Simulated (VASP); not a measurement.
All values below come from PBEsol GGA, VASP's PBE PAW potentials (set 64) (plane waves; VASP).

VASP ran on this input.

**INCAR**
```
SYSTEM  =  InSb
PREC  =  Accurate; ENCUT  =  480; LREAL  =  .FALSE.
LASPH  =  .TRUE.
EDIFF  =  1E-7; NELM  =  100; ALGO  =  Normal
LMAXMIX  =  4
ISMEAR  =  1; SIGMA  =  0.1
GGA  =  PS
IBRION  =  2; NSW  =  40; ISIF  =  3
EDIFFG  =  -0.01; PSTRESS  =  150
LWAVE  =  .FALSE.; LCHARG  =  .FALSE.
```

**POSCAR**
```
InSb
1.0
  0.0000000000   3.0383034778   3.0383034778
  3.0383034778   0.0000000000   3.0383034778
  3.0383034778   3.0383034778   0.0000000000
In Sb
1 1
Direct
  0.0000000000   0.0000000000   0.0000000000
  0.2500000000   0.2500000000   0.2500000000
```

### KPOINTS
```
Automatic mesh
0
Gamma
10 10 10
0 0 0
```

POTCAR, in this order: In_d Sb (PBE.64 set). Program: vasp_std.

### Question
Predict the energy per atom (σ→0), without the PV term.

### Answer

```
Item                                Value
---------------------  ------------------
energy per atom (σ→0)  -347.0 kJ/mol-atom
```

File OSZICAR:
```
...
DAV:   8    -0.719275603696E+01    0.11254E-02   -0.11468E-02  1637   0.165E+00    0.449E-01
DAV:   9    -0.719301514126E+01   -0.25910E-03   -0.82305E-04  1383   0.277E-01    0.102E-01
DAV:  10    -0.719303400263E+01   -0.18861E-04   -0.42385E-05  1812   0.649E-02    0.567E-02
DAV:  11    -0.719304826122E+01   -0.14259E-04   -0.23791E-05  1332   0.572E-02    0.274E-02
DAV:  12    -0.719304882447E+01   -0.56325E-06   -0.86369E-07  1483   0.113E-02    0.528E-03
DAV:  13    -0.719304836553E+01    0.45894E-06   -0.27233E-07  1339   0.542E-03    0.211E-03
DAV:  14    -0.719304839272E+01   -0.27198E-07   -0.76476E-09   801   0.611E-04
   1 F= -.19412974E+01 E0= -.19413038E+01  d E =-.194130E+01
```

The compound is InSb in the zinc blende structure. It was relaxed first under an external pressure of 15 GPa, where real InSb has left zinc blende for denser metallic phases. F and E0 in the last line of OSZICAR include the PV term.
